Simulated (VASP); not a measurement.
Runs of VASP 6.6.1 on CrInF3. It takes space group Pm-3m (No. 221, cubic). The conventional cell has a = 3.911 Å, b = 3.911 Å, c = 3.911 Å, α = 90.00°, β = 90.00°, γ = 90.00°. Cr (site symmetry m-3m) is surrounded by 6 F at 1.96 Å. In (site symmetry m-3m) is surrounded by 12 F at 2.77 Å. F (site symmetry 4/mmm) is surrounded by 2 Cr at 1.96 Å. The cell was built by a generator and needn't be a form met in nature.

```tsv
task	level	potentials or basis	spin	cell	cutoff (eV)	smearing	gap on the mesh (eV)	pressure (GPa)	moment (μB)	relaxed volume (Å³/atom)
electric field gradients	PBE+dDsC	VASP PAW PBE potentials, release 64 (Cr_pv, In_d, F)	collinear, zero start	as given	520	fermi-dirac 0.1 eV	none	16.1	0.00	-
single point	PBE	VASP PAW PBE potentials, release 64 (Cr_pv, In_d, F)	collinear, ferromagnetic start	as given	520	fermi-dirac 0.05 eV	none	29.9	3.98	-
relaxation of cell and atoms	PBE	VASP PAW PBE potentials, release 64 (Cr_pv, In_d, F)	collinear, ferromagnetic start	relaxed	600	gaussian 0.05 eV	none	0.0	4.00	(a)
relaxation of cell and atoms	LDA	VASP PAW LDA potentials, release 64 (Cr_pv, In_d, F)	collinear, ferromagnetic start	relaxed	600	gaussian 0.05 eV	none	0.0	4.00	13.67
```

Alike in all rows: k mesh 7 × 7 × 7.

Question: Estimate the missing entries.

Answer: (a) 15.24.

Caveats: semilocal functionals often make such compounds metallic where correlation or magnetic order opens a gap, which also shifts bond lengths; a cell with one magnetic atom can't hold antiferromagnetic order, which such compounds often take (some runs); so large a pressure means that the cell lies far from this level's equilibrium, or that cutoff or potentials fall short (some runs); pairwise dispersion overbinds metals, which lowers pressure and volume (some runs); the pressure on the cell as given is tens of GPa (some runs); the volume moved by over 15 % at a fixed basis, so the end points are rough (some runs).

A k mesh can miss the band edges, and the runs leave out spin-orbit coupling on In.

A gap of «none» marks a metal or a gap under the smearing width.

Time and hardware: 4 timed runs behind this (inputs of 5 atoms) took 39 s to 2.8 min of wall time each, on one MPI rank of AMD EPYC 9R45 (Zen 5). Among them: PBE single point, 39 s; LDA cell relaxation, 1.7 min; PBE cell relaxation, 2.8 min. Launch command: `mpirun -np 1 vasp_std > vasp.out`. This isn't a like-for-like benchmark. The hosts were shared, so the times are rough.
